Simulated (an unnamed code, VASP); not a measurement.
**Two plane-wave programs on Zn7Cd5Te6Se6 (an interface model)**

```
Cd Se Zn Te
1.0
     4.30557    0.00000    0.00000
     0.00000    4.30557    0.00000
     0.00000    0.00000   35.82033
Cd Se Zn Te
5 6 7 6
Cartesian
  0.0000 0.0000 -0.0999
  2.1528 2.1528 2.9358
  0.0000 0.0000 5.9701
  2.1528 2.1528 9.0043
  0.0000 0.0000 12.0400
  2.1528 0.0000 1.4171
  0.0000 2.1528 4.4529
  2.1528 0.0000 7.4873
  0.0000 2.1528 10.5230
  2.1528 0.0000 13.5703
  0.0000 2.1528 34.1902
  2.1528 2.1528 14.8401
  0.0000 0.0000 17.8450
  2.1528 2.1528 20.8627
  0.0000 0.0000 23.8802
  2.1528 2.1528 26.8978
  0.0000 0.0000 29.9155
  2.1528 2.1528 32.9203
  0.0000 2.1528 16.3418
  2.1528 0.0000 19.3544
  0.0000 2.1528 22.3715
  2.1528 0.0000 25.3889
  0.0000 2.1528 28.4060
  2.1528 0.0000 31.4187
```

Alike in both runs: functional PBEsol; k mesh 6 × 6 × 1; occupations gaussian, width 0.02 eV; no spin polarisation.

The unnamed code relaxed the structure, and its values are those at the end. VASP's run is a single point on that final structure, the one shown.

|  | VASP | unnamed code |
| --- | --- | --- |
| version | VASP 6.6.1 | unnamed code |
| potentials or method | VASP PAW PBE potentials, release 64 (Cd, Se, Zn, Te) | scalar-relativistic, plane waves, PAW |
| plane-wave cutoff (eV) | 520 | 420 |
| valence electrons in the cell | 216 | 376 |

VASP gave:

```
gap on the k mesh at the Fermi level (eV) : 0.59
least direct gap on the mesh (eV)         : 0.59
pressure (GPa)                            : -0.1
rms of the force components (eV/Å)        : 0.006
```

Question: What did the unnamed code give for the same quantities?

Answer: gap on the k mesh at the Fermi level (eV): 0.58; least direct gap on the mesh (eV): 0.58; pressure (GPa): -0.3; rms of the force components (eV/Å): 0.001.

With one functional, cell and mesh, what is left measures potentials, basis and numerics. The two sets of potentials don't hold the same shells in valence.

Caveats: the PAW data sets were made with another functional, which shifts forces and pressure a little (VASP); spin-orbit coupling is left out, which moves the levels of the heavy elements. As with any semilocal functional, this PBEsol gap is likely too small.

How long it took:

- unnamed code: 5.5 min of wall time on 4 threads of an Arm Neoverse V1, started by `dft run input.yaml --threads 4 --pin off --max-ram 11264MiB --backend cpu --events-out ev --progress --plain --runs-dir out`.

Each run was timed once on a shared host, so it is rough. The unnamed code's time covers its whole relaxation, of 5 steps. The unnamed code was a development build.
